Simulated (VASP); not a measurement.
Method: LDA (Ceperley-Alder, Perdew-Zunger), VASP's LDA PAW potentials (set 64) (plane waves; VASP).

The input files of a VASP run:

### INCAR
```
SYSTEM = Cu3N
PREC = Accurate; ENCUT = 520; LREAL = .FALSE.
LASPH = .TRUE.
EDIFF = 1E-7; NELM = 100; ALGO = Normal
LMAXMIX = 4
ISMEAR = 1; SIGMA = 0.1
IBRION = 6; NSW = 1; ISIF = 2
POTIM = 0.015; NFREE = 2
LWAVE = .FALSE.; LCHARG = .FALSE.
LPHON_DISPERSION = .TRUE.
```

QPOINTS:
```
k-points along high-symmetry lines
13
Line-mode
Cartesian
  0.000000   0.000000   0.000000 ! GAMMA
  0.000000   0.134158   0.000000 ! X

  0.000000   0.134158   0.000000 ! X
  0.134158   0.134158   0.000000 ! M

  0.134158   0.134158   0.000000 ! M
  0.000000   0.000000   0.000000 ! GAMMA

  0.000000   0.000000   0.000000 ! GAMMA
  0.134158   0.134158   0.134158 ! R

  0.134158   0.134158   0.134158 ! R
  0.000000   0.134158   0.000000 ! X

  0.134158   0.134158   0.134158 ! R
  0.134158   0.134158   0.000000 ! M
```

### POSCAR
```
Cu3N
1
    7.4539166836     0.0000000000     0.0000000000
    0.0000000000     7.4539166836     0.0000000000
    0.0000000000     0.0000000000     7.4539166836
Cu N
24 8
Direct
  0.0000000000   0.0000000000   0.2500000000
  0.0000000000   0.0000000000   0.7500000000
  0.0000000000   0.5000000000   0.2500000000
  0.0000000000   0.5000000000   0.7500000000
  0.5000000000   0.0000000000   0.2500000000
  0.5000000000   0.0000000000   0.7500000000
  0.5000000000   0.5000000000   0.2500000000
  0.5000000000   0.5000000000   0.7500000000
  0.2500000000   0.0000000000   0.0000000000
  0.2500000000   0.0000000000   0.5000000000
  0.2500000000   0.5000000000   0.0000000000
  0.2500000000   0.5000000000   0.5000000000
  0.7500000000   0.0000000000   0.0000000000
  0.7500000000   0.0000000000   0.5000000000
  0.7500000000   0.5000000000   0.0000000000
  0.7500000000   0.5000000000   0.5000000000
  0.0000000000   0.2500000000   0.0000000000
  0.0000000000   0.2500000000   0.5000000000
  0.0000000000   0.7500000000   0.0000000000
  0.0000000000   0.7500000000   0.5000000000
  0.5000000000   0.2500000000   0.0000000000
  0.5000000000   0.2500000000   0.5000000000
  0.5000000000   0.7500000000   0.0000000000
  0.5000000000   0.7500000000   0.5000000000
  0.0000000000   0.0000000000   0.0000000000
  0.0000000000   0.0000000000   0.5000000000
  0.0000000000   0.5000000000   0.0000000000
  0.0000000000   0.5000000000   0.5000000000
  0.5000000000   0.0000000000   0.0000000000
  0.5000000000   0.0000000000   0.5000000000
  0.5000000000   0.5000000000   0.0000000000
  0.5000000000   0.5000000000   0.5000000000
```

### KPOINTS
```
K-points
0
Gamma
3 3 3
0 0 0
```

POTCAR, in this order: Cu N (LDA.64 set). Program: vasp_std.

What VASP printed:

### OUTCAR
```
 ion  position               nearest neighbor table
   1  0.000  0.000  0.250-  25 1.86  26 1.86  13 2.64  14 2.64  17 2.64  18 2.64  19 2.64  20 2.64
                             9 2.64  10 2.64
   2  0.000  0.000  0.750-  25 1.86  26 1.86  13 2.64  14 2.64  17 2.64  18 2.64  19 2.64  20 2.64
                             9 2.64  10 2.64
   3  0.000  0.500  0.250-  27 1.86  28 1.86  15 2.64  16 2.64  17 2.64  18 2.64  19 2.64  20 2.64
                            11 2.64  12 2.64
   4  0.000  0.500  0.750-  27 1.86  28 1.86  15 2.64  16 2.64  17 2.64  18 2.64  19 2.64  20 2.64
                            11 2.64  12 2.64
   5  0.500  0.000  0.250-  29 1.86  30 1.86  13 2.64  14 2.64  21 2.64  22 2.64  23 2.64  24 2.64
                             9 2.64  10 2.64
   6  0.500  0.000  0.750-  29 1.86  30 1.86  13 2.64  14 2.64  21 2.64  22 2.64  23 2.64  24 2.64
                             9 2.64  10 2.64
   7  0.500  0.500  0.250-  31 1.86  32 1.86  15 2.64  16 2.64  21 2.64  22 2.64  23 2.64  24 2.64
                            11 2.64  12 2.64
   8  0.500  0.500  0.750-  31 1.86  32 1.86  15 2.64  16 2.64  21 2.64  22 2.64  23 2.64  24 2.64
                            11 2.64  12 2.64
   9  0.250  0.000  0.000-  25 1.86  29 1.86   5 2.64   6 2.64  17 2.64  19 2.64  21 2.64  23 2.64
                             1 2.64   2 2.64
  10  0.250  0.000  0.500-  26 1.86  30 1.86   5 2.64   6 2.64  18 2.64  20 2.64  22 2.64  24 2.64
                             1 2.64   2 2.64
  11  0.250  0.500  0.000-  27 1.86  31 1.86   7 2.64   8 2.64  17 2.64  19 2.64  21 2.64  23 2.64
                             3 2.64   4 2.64
  12  0.250  0.500  0.500-  28 1.86  32 1.86   7 2.64   8 2.64  18 2.64  20 2.64  22 2.64  24 2.64
                             3 2.64   4 2.64
...
```

### OSZICAR
```
...
DAV:   3    -0.514229652094E+02   -0.84096E+03   -0.78805E+03  1640   0.325E+02
DAV:   4    -0.204633783975E+03   -0.15321E+03   -0.14447E+03  2160   0.150E+02
DAV:   5    -0.216454607531E+03   -0.11821E+02   -0.11443E+02  2216   0.443E+01    0.455E+01
DAV:   6    -0.194518391976E+03    0.21936E+02   -0.39468E+02  1952   0.166E+02    0.272E+01
DAV:   7    -0.177177991971E+03    0.17340E+02   -0.91048E+01  1888   0.900E+01    0.767E+00
DAV:   8    -0.177607138638E+03   -0.42915E+00   -0.10556E+01  2120   0.103E+01    0.435E+00
DAV:   9    -0.177284027488E+03    0.32311E+00   -0.36210E-01  2296   0.475E+00    0.914E-01
DAV:  10    -0.177278281648E+03    0.57458E-02   -0.11761E-01  2064   0.183E+00    0.656E-01
DAV:  11    -0.177274744020E+03    0.35376E-02   -0.11753E-01  2424   0.148E+00    0.492E-01
DAV:  12    -0.177270261343E+03    0.44827E-02   -0.62407E-02  2424   0.111E+00    0.316E-01
DAV:  13    -0.177267809458E+03    0.24519E-02   -0.66457E-03  2312   0.428E-01    0.150E-01
DAV:  14    -0.177267861037E+03   -0.51579E-04   -0.26053E-03  2096   0.181E-01    0.185E-02
DAV:  15    -0.177267866639E+03   -0.56024E-05   -0.77729E-05  1992   0.408E-02    0.128E-02
DAV:  16    -0.177267865908E+03    0.73097E-06   -0.15093E-06  1640   0.580E-03    0.111E-02
DAV:  17    -0.177267862840E+03    0.30687E-05   -0.12786E-05  2392   0.151E-02    0.260E-03
DAV:  18    -0.177267862973E+03   -0.13344E-06   -0.14001E-06  1560   0.393E-03    0.244E-03
DAV:  19    -0.177267862948E+03    0.24746E-07   -0.34080E-08   824   0.716E-04
   1 F= -.17726786E+03 E0= -.17726861E+03  d E =0.224245E-02
 Found     3 degrees of freedom:
       N       E                     dE             d eps       ncg     rms          rms(c)
DAV:   1    -0.177266023772E+03    0.18392E-02   -0.12972E+00  3016   0.268E+00    0.115E-01
DAV:   2    -0.177267767499E+03   -0.17437E-02   -0.18839E-02  4464   0.815E-01    0.114E-01
DAV:   3    -0.177267683997E+03    0.83502E-04   -0.90964E-04  3280   0.487E-01    0.761E-02
DAV:   4    -0.177267595885E+03    0.88112E-04   -0.28591E-04  4512   0.122E-01    0.320E-02
DAV:   5    -0.177267585587E+03    0.10298E-04   -0.11337E-04  4664   0.144E-01    0.142E-02
DAV:   6    -0.177267582651E+03    0.29359E-05   -0.16661E-05  3528   0.981E-02    0.700E-03
DAV:   7    -0.177267582078E+03    0.57324E-06   -0.37747E-06  3904   0.342E-02    0.439E-03
DAV:   8    -0.177267581735E+03    0.34257E-06   -0.22342E-06  5080   0.145E-02    0.179E-03
DAV:   9    -0.177267581713E+03    0.21566E-07   -0.47340E-07  2696   0.904E-03
   2 F= -.17726758E+03 E0= -.17726833E+03  d E =0.224855E-02
       N       E                     dE             d eps       ncg     rms          rms(c)
DAV:   1    -0.177261716461E+03    0.58653E-02   -0.40473E+00  2988   0.478E+00    0.235E-01
DAV:   2    -0.177268338233E+03   -0.66218E-02   -0.72489E-02  4440   0.157E+00    0.223E-01
DAV:   3    -0.177267950573E+03    0.38766E-03   -0.31798E-03  3240   0.956E-01    0.148E-01
DAV:   4    -0.177267626662E+03    0.32391E-03   -0.13875E-03  4512   0.276E-01    0.587E-02
DAV:   5    -0.177267595241E+03    0.31421E-04   -0.41735E-04  3976   0.295E-01    0.278E-02
DAV:   6    -0.177267585915E+03    0.93266E-05   -0.87013E-05  3496   0.191E-01    0.147E-02
DAV:   7    -0.177267583357E+03    0.25577E-05   -0.16152E-05  4072   0.720E-02    0.905E-03
DAV:   8    -0.177267581806E+03    0.15506E-05   -0.84019E-06  4848   0.261E-02    0.404E-03
DAV:   9    -0.177267581706E+03    0.99928E-07   -0.23646E-06  3232   0.201E-02    0.213E-03
DAV:  10    -0.177267581718E+03   -0.11845E-07   -0.93719E-07  2840   0.118E-02
   3 F= -.17726758E+03 E0= -.17726833E+03  d E =0.224769E-02
       N       E                     dE             d eps       ncg     rms          rms(c)
DAV:   1    -0.177260816551E+03    0.67652E-02   -0.25497E+00  2232   0.402E+00    0.166E-01
DAV:   2    -0.177265282263E+03   -0.44657E-02   -0.47583E-02  3360   0.119E+00    0.140E-01
DAV:   3    -0.177265166489E+03    0.11577E-03   -0.20409E-03  2416   0.749E-01    0.846E-02
DAV:   4    -0.177265083246E+03    0.83243E-04   -0.52363E-04  3224   0.253E-01    0.432E-02
DAV:   5    -0.177265055507E+03    0.27739E-04   -0.19153E-04  3056   0.163E-01    0.174E-02
DAV:   6    -0.177265053676E+03    0.18316E-05   -0.50354E-05  2856   0.127E-01    0.873E-03
DAV:   7    -0.177265053042E+03    0.63361E-06   -0.11857E-05  3232   0.636E-02    0.374E-03
DAV:   8    -0.177265052935E+03    0.10751E-06   -0.34544E-06  2928   0.154E-02    0.267E-03
DAV:   9    -0.177265052784E+03    0.15078E-06   -0.83942E-07  2736   0.128E-02    0.158E-03
DAV:  10    -0.177265052734E+03    0.50015E-07   -0.19551E-07  1312   0.781E-03
   4 F= -.17726505E+03 E0= -.17726580E+03  d E =0.224679E-02
       N       E                     dE             d eps       ncg     rms          rms(c)
DAV:   1    -0.177256873522E+03    0.81793E-02   -0.41117E+00  2224   0.509E+00    0.200E-01
DAV:   2    -0.177265398979E+03   -0.85255E-02   -0.89531E-02  3352   0.147E+00    0.180E-01
DAV:   3    -0.177265219543E+03    0.17944E-03   -0.28777E-03  2560   0.832E-01    0.112E-01
DAV:   4    -0.177265122977E+03    0.96567E-04   -0.66435E-04  2856   0.304E-01    0.738E-02
DAV:   5    -0.177265053851E+03    0.69126E-04   -0.32776E-04  3000   0.228E-01    0.235E-02
DAV:   6    -0.177265053909E+03   -0.57960E-07   -0.91197E-05  3208   0.151E-01    0.110E-02
DAV:   7    -0.177265053493E+03    0.41514E-06   -0.23300E-05  2560   0.876E-02    0.604E-03
DAV:   8    -0.177265053047E+03    0.44676E-06   -0.60507E-06  2912   0.245E-02    0.399E-03
DAV:   9    -0.177265052794E+03    0.25299E-06   -0.14016E-06  3024   0.186E-02    0.232E-03
DAV:  10    -0.177265052725E+03    0.68576E-07   -0.39296E-07  1912   0.918E-03
   5 F= -.17726505E+03 E0= -.17726580E+03  d E =0.224697E-02
       N       E                     dE             d eps       ncg     rms          rms(c)
DAV:   1    -0.177260562293E+03    0.44905E-02   -0.21215E+00  2212   0.364E+00    0.160E-01
DAV:   2    -0.177265691778E+03   -0.51295E-02   -0.55200E-02  3288   0.109E+00    0.981E-02
DAV:   3    -0.177265602908E+03    0.88871E-04   -0.16617E-03  2752   0.748E-01    0.823E-02
DAV:   4    -0.177265505364E+03    0.97544E-04   -0.45872E-04  2856   0.321E-01    0.320E-02
DAV:   5    -0.177265492861E+03    0.12503E-04   -0.15590E-04  3408   0.917E-02    0.123E-02
DAV:   6    -0.177265493566E+03   -0.70468E-06   -0.34296E-05  2744   0.826E-02    0.937E-03
DAV:   7    -0.177265492854E+03    0.71195E-06   -0.65273E-06  2600   0.508E-02    0.595E-03
DAV:   8    -0.177265492383E+03    0.47046E-06   -0.26119E-06  3472   0.193E-02    0.308E-03
DAV:   9    -0.177265492191E+03    0.19210E-06   -0.62433E-07  2560   0.105E-02    0.130E-03
DAV:  10    -0.177265492133E+03    0.58419E-07   -0.27118E-07  1400   0.755E-03
   6 F= -.17726549E+03 E0= -.17726624E+03  d E =0.225507E-02
       N       E                     dE             d eps       ncg     rms          rms(c)
DAV:   1    -0.177258573822E+03    0.69184E-02   -0.30105E+00  2256   0.342E+00    0.247E-01
DAV:   2    -0.177265936349E+03   -0.73625E-02   -0.88434E-02  3168   0.108E+00    0.118E-01
DAV:   3    -0.177265678445E+03    0.25790E-03   -0.25413E-03  2792   0.933E-01    0.111E-01
DAV:   4    -0.177265499566E+03    0.17888E-03   -0.93201E-04  2792   0.529E-01    0.283E-02
DAV:   5    -0.177265490865E+03    0.87002E-05   -0.23676E-04  3600   0.146E-01    0.143E-02
DAV:   6    -0.177265492923E+03   -0.20576E-05   -0.47825E-05  2880   0.579E-02    0.113E-02
DAV:   7    -0.177265492599E+03    0.32425E-06   -0.61202E-06  2568   0.425E-02    0.836E-03
DAV:   8    -0.177265492164E+03    0.43435E-06   -0.25528E-06  2880   0.305E-02    0.338E-03
DAV:   9    -0.177265492034E+03    0.13044E-06   -0.73973E-07  3192   0.125E-02    0.106E-03
DAV:  10    -0.177265492057E+03   -0.22927E-07   -0.64152E-07  2632   0.448E-03
   7 F= -.17726549E+03 E0= -.17726624E+03  d E =0.225489E-02
```

**OUTCAR**
```
------------------------ aborting loop because EDIFF is reached ----------------------------------------
  FORCE on cell =-STRESS in cart. coord.  units (eV):
  Direction    XX          YY          ZZ          XY          YZ          ZX
  --------------------------------------------------------------------------------------
  Total        0.7425493      0.7144137      0.7144137      0.0000000      0.0000000      0.0000000
  in kB        2.8726469      2.7638011      2.7638011      0.0000000      0.0000000      0.0000000
  external PRESSURE =       2.8000830 kB  Pullay stress =       0.0000000 kB
  volume of cell :      414.15
      direct lattice vectors                 reciprocal lattice vectors
     7.453916684  0.000000000  0.000000000     0.134157657  0.000000000  0.000000000
     0.000000000  7.453916684  0.000000000     0.000000000  0.134157657  0.000000000
     0.000000000  0.000000000  7.453916684     0.000000000  0.000000000  0.134157657
 POSITION                                       TOTAL-FORCE (eV/Angst)
 -----------------------------------------------------------------------------------
      0.00000      0.00000      1.86348         0.002085     -0.000000     -0.000841
      0.00000      0.00000      5.59044         0.002085      0.000000      0.000841
      0.00000      3.72696      1.86348        -0.000100     -0.000000     -0.000005
      0.00000      3.72696      5.59044        -0.000100     -0.000000      0.000005
      3.72696      0.00000      1.86348        -0.003250      0.000000      0.000019
      3.72696      0.00000      5.59044        -0.003250      0.000000     -0.000019
      3.72696      3.72696      1.86348         0.000287      0.000000     -0.000002
      3.72696      3.72696      5.59044         0.000287      0.000000      0.000002
      1.86348      0.00000      0.00000        -0.147111     -0.000000      0.000000
      1.86348      0.00000      3.72696        -0.001367     -0.000000      0.000000
      1.86348      3.72696      0.00000        -0.001367     -0.000000      0.000000
      1.86348      3.72696      3.72696        -0.000537      0.000000      0.000000
      5.59044      0.00000      0.00000        -0.161890     -0.000000      0.000000
      5.59044      0.00000      3.72696        -0.001350     -0.000000      0.000000
      5.59044      3.72696      0.00000        -0.001350     -0.000000      0.000000
      5.59044      3.72696      3.72696        -0.000539      0.000000      0.000000
      0.00000      1.86348      0.00000         0.002085     -0.000841      0.000000
      0.00000      1.86348      3.72696        -0.000100     -0.000005      0.000000
      0.00000      5.59044      0.00000         0.002085      0.000841      0.000000
      0.00000      5.59044      3.72696        -0.000100      0.000005      0.000000
      3.72696      1.86348      0.00000        -0.003250      0.000019      0.000000
      3.72696      1.86348      3.72696         0.000287     -0.000002      0.000000
      3.72696      5.59044      0.00000        -0.003250     -0.000019      0.000000
      3.72696      5.59044      3.72696         0.000287      0.000002      0.000000
     -0.01500      0.00000      0.00000         0.316452     -0.000000      0.000000
      0.00000      0.00000      3.72696         0.007211     -0.000000      0.000000
      0.00000      3.72696      0.00000         0.007211      0.000000      0.000000
      0.00000      3.72696      3.72696         0.001480      0.000000      0.000000
      3.72696      0.00000      0.00000        -0.013926     -0.000000      0.000000
      3.72696      0.00000      3.72696         0.000246     -0.000000      0.000000
      3.72696      3.72696      0.00000         0.000246     -0.000000      0.000000
      3.72696      3.72696      3.72696         0.000507     -0.000000      0.000000
 -----------------------------------------------------------------------------------
    total drift:                                0.000412      0.000000      0.000032
  FREE ENERGIE OF THE ION-ELECTRON SYSTEM (eV)
  ---------------------------------------------------
  free  energy   TOTEN  =      -177.2654920569 eV

  energy  without entropy=     -177.2677469516  energy(sigma->0) =     -177.26624369
```
(Selected blocks of OUTCAR.)

The cell is a supercell, built from a database entry that may be metastable or hypothetical.
